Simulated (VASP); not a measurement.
A run of VASP 6.6.1 is set up as follows.

INCAR

```
PREC = Accurate ; ENCUT = 520
EDIFF = 1E-6 ; ISMEAR = 0
SIGMA = 0.1 ; LREAL = F
LASPH = T ; NELM = 100
ALGO = Fast ; ISIF = 2
LWAVE = F ; LCHARG = T
GGA = PE ; LELF = T
LVHAR = T ; NBANDS = 24
```

File KPOINTS:

```
Automatic mesh
0
Gamma
  6 6 6
```

The input POSCAR:

```
ZrF3
1.0
    3.4371765946      0.0000000000      0.0000000000
    0.0000000000      3.4371765946      0.0000000000
    0.0000000000      0.0000000000      3.4371765946
Zr F
1 3
Direct
    0.0000000000      0.0000000000      0.0000000000
    0.0000000000      0.5000000000      0.5000000000
    0.5000000000      0.0000000000      0.5000000000
    0.5000000000      0.5000000000      0.0000000000
```

Potentials or basis: VASP PAW PBE potentials, release 64 (Zr_sv, F).

Command:

```bash
$ cat potpaw_PBE.64/Zr_sv/POTCAR potpaw_PBE.64/F/POTCAR > POTCAR
$ mpirun -np 1 vasp_std > vasp.out
```

(1) Estimate the pressure.

(2) What does it give for the band gap on the k mesh?

## Answers

(1) -0.1 GPa.

(2) none (metal or under the smearing width).

Caveat: an odd number of electrons without spin polarisation forces a metal; a magnetic or distorted state may lie lower.

Cost: the PBE single point behind this (4 atoms in its input) took 21 s of wall time on one MPI rank of AMD EPYC 7R13 (Zen 3). The host was shared, so the time is rough.
